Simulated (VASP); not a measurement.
Level of theory: PBE GGA, VASP's PBE PAW potentials (set 64) (plane waves; VASP 6.6.1).

VASP input:

**KPOINTS**
```
Automatic mesh
0
Gamma
5 6 1
0 0 0
```

INCAR:
```
ALGO = Normal
DIPOL = 0.5 0.5 0.5
EDIFF = 1E-6
ENCUT = 450
GGA = PE
IDIPOL = 3
ISMEAR = 0
LASPH = .TRUE.
LCHARG = .FALSE.
LDIPOL = .TRUE.
LMAXMIX = 4
LORBIT = 11
LREAL = Auto
LVHAR = .TRUE.
LWAVE = .FALSE.
NELM = 100
NELMIN = 4
PREC = Normal
SIGMA = 0.05
SYSTEM = GaN(110) slab
```

### POSCAR
```
GaN(110) slab
4.5502310
  1.0000000389   0.0000000000   0.0000000000
  0.0000000000   0.7071068859   0.0000000000
  0.0000000000   0.0000000000   6.8541181873
Ga N
10 10
Cartesian
  0.9547847617   0.0000000000   4.9743902657
  0.5021970876   0.3535534430   4.6768686199
  0.0040502797   0.0000000000   4.3090555396
  0.5058721700   0.3535534430   3.9593588217
  0.0053086621   0.0000000000   3.6034704561
  0.5053086816   0.3535534430   3.2506477312
  0.0058721505   0.0000000000   2.8947593655
  0.5040502991   0.3535534430   2.5450626477
  0.0021970681   0.0000000000   2.1772495674
  0.4547847422   0.3535534430   1.8797279215
  0.2576473977   0.0000000000   4.6695798690
  0.7559533588   0.3535534430   5.0261998213
  0.2554138480   0.0000000000   3.9576953293
  0.7536551101   0.3535534430   4.3131083728
  0.2551174898   0.0000000000   3.2499009784
  0.7551175093   0.3535534430   3.6042172088
  0.2536550907   0.0000000000   2.5410098145
  0.7554138675   0.3535534430   2.8964228580
  0.2559533394   0.0000000000   1.8279183660
  0.7576474172   0.3535534430   2.1845383183
```

POTCAR, in this order: Ga_d N (PBE.64 set). Program: vasp_std. Read from the step before: WAVECAR.

What VASP printed:

### OSZICAR
```
       N       E                     dE             d eps       ncg     rms          rms(c)
DAV:   1    -0.118446081472E+03   -0.11845E+03   -0.41805E-06  2316   0.671E-02    0.138E-03
DAV:   2    -0.118446081438E+03    0.34248E-07   -0.17036E-06  1860   0.340E-02    0.589E-04
DAV:   3    -0.118446081494E+03   -0.56163E-07   -0.77220E-07  1672   0.685E-03    0.712E-04
DAV:   4    -0.118446081552E+03   -0.57666E-07   -0.57637E-07  1600   0.446E-03
   1 F= -.11844608E+03 E0= -.11844608E+03  d E =-.157320E-12
```

**OUTCAR**
```
------------------------ aborting loop because EDIFF is reached ----------------------------------------
  FORCE on cell =-STRESS in cart. coord.  units (eV):
  Direction    XX          YY          ZZ          XY          YZ          ZX
  --------------------------------------------------------------------------------------
  Total       -1.1534995     -0.0575141     -1.8101023      0.0000000      0.0000000      0.0000000
  in kB       -4.0475386     -0.2018124     -6.3515057      0.0000000      0.0000000      0.0000000
  external PRESSURE =      -3.5336189 kB  Pullay stress =       0.0000000 kB
  volume of cell :      456.60
      direct lattice vectors                 reciprocal lattice vectors
     4.550231177  0.000000000  0.000000000     0.219769054  0.000000000  0.000000000
     0.000000000  3.217499673  0.000000000     0.000000000  0.310800342  0.000000000
     0.000000000  0.000000000 31.187821053     0.000000000  0.000000000  0.032063798
 POSITION                                       TOTAL-FORCE (eV/Angst)
 -----------------------------------------------------------------------------------
      4.34449      0.00000     22.63462         0.010312      0.000000     -0.026889
      2.28511      1.60875     21.28083         0.011789      0.000000      0.012167
      0.01843      0.00000     19.60720         0.001594      0.000000     -0.010515
      2.30184      1.60875     18.01600        -0.000463      0.000000     -0.006992
      0.02416      0.00000     16.39662        -0.005798      0.000000      0.007654
      2.29927      1.60875     14.79120        -0.005798      0.000000     -0.007654
      0.02672      0.00000     13.17182        -0.000463      0.000000      0.006992
      2.29355      1.60875     11.58062         0.001594      0.000000      0.010515
      0.01000      0.00000      9.90699         0.011789      0.000000     -0.012167
      2.06938      1.60875      8.55320         0.010312      0.000000      0.026889
      1.17236      0.00000     21.24767        -0.016856      0.000000     -0.012611
      3.43976      1.60875     22.87037        -0.008037      0.000000      0.006091
      1.16219      0.00000     18.00843        -0.001338      0.000000      0.008167
      3.42930      1.60875     19.62564         0.001078      0.000000     -0.002133
      1.16084      0.00000     14.78780         0.007718      0.000000     -0.002780
      3.43596      1.60875     16.40002         0.007718      0.000000      0.002780
      1.15419      0.00000     11.56218         0.001078      0.000000      0.002133
      3.43731      1.60875     13.17939        -0.001338      0.000000     -0.008167
      1.16465      0.00000      8.31745        -0.008037      0.000000     -0.006091
      3.44747      1.60875      9.94015        -0.016856      0.000000      0.012611
 -----------------------------------------------------------------------------------
    total drift:                                0.061781      0.000000      0.000287
  FREE ENERGIE OF THE ION-ELECTRON SYSTEM (eV)
  ---------------------------------------------------
  free  energy   TOTEN  =      -118.4460815516 eV

  energy  without entropy=     -118.4460815516  energy(sigma->0) =     -118.44608155

 total charge

# of ion       s       p       d       tot
------------------------------------------
    1        0.856   0.836  10.144  11.836
    2        0.784   0.862  10.162  11.808
    3        0.785   0.855  10.154  11.794
    4        0.785   0.864  10.160  11.810
    5        0.785   0.863  10.160  11.808
    6        0.785   0.863  10.160  11.808
    7        0.785   0.864  10.160  11.810
    8        0.785   0.855  10.154  11.794
    9        0.784   0.862  10.162  11.808
   10        0.856   0.836  10.144  11.836
   11        1.237   2.473   0.000   3.710
   12        1.253   2.426   0.000   3.679
   13        1.232   2.480   0.000   3.712
   14        1.234   2.471   0.000   3.704
   15        1.231   2.480   0.000   3.712
   16        1.231   2.480   0.000   3.712
   17        1.234   2.471   0.000   3.704
   18        1.232   2.480   0.000   3.712
   19        1.253   2.426   0.000   3.679
   20        1.237   2.473   0.000   3.710
--------------------------------------------------
tot         20.364  33.218 101.560 155.142
```
(Selected blocks of OUTCAR.)

At this cut-off the stress carries a Pulay error, which pulls relaxed volumes low.

The cell is a thin slab with vacuum, built from GaN (zinc blende, a metastable form; wurtzite is the usual one): (110) face.
